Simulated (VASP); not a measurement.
Method: revTPSS meta-GGA, VASP's PBE PAW potentials (set 64) (plane waves; VASP 6.6.1).

VASP ran on this input.

**POSCAR**
```
TiAl
1
    2.8300000000     0.0000000000     0.0000000000
    0.0000000000     2.8300000000     0.0000000000
    0.0000000000     0.0000000000     4.0700000000
Ti Al
1 1
Direct
  0.0000000000   0.0000000000   0.0000000000
  0.5000000000   0.5000000000   0.5000000000
```

**KPOINTS**
```
Automatic
0
gamma
 12 12 8
0 0 0
```

**INCAR**
```
SYSTEM = TiAl
PREC = Accurate
ENCUT = 520
EDIFF = 1E-6
NELM = 100
ALGO = Normal
LREAL = .FALSE.
LASPH = .TRUE.
ISMEAR = 1
SIGMA = 0.1
METAGGA = RTPSS
LMIXTAU = .TRUE.
LMAXMIX = 4
LWAVE = .FALSE.
LCHARG = .FALSE.
IBRION = 2
ISIF = 3
NSW = 60
EDIFFG = -0.01
```

POTCAR, in this order: Ti_sv Al (PBE.64 set). Program: vasp_std.

Energy and stress use the plane-wave basis of the starting cell.

Q: What does the run give for the energy per atom (σ→0), volume per atom, band gap (on the k-mesh)?

A: 
| Quantity | Value |
|---|---|
| energy per atom (σ→0) | -6.804 eV/atom |
| band gap (on the k-mesh) | none (metal, semimetal or under 0.01 eV) |
| volume per atom | 15.88 Å^3/atom |

The compound is TiAl in the L1_0 structure. This run relaxes it. Symmetry was kept, so distortions that lower it aren't found. The electron count is odd and the run is not spin-polarised, which forces a metal.
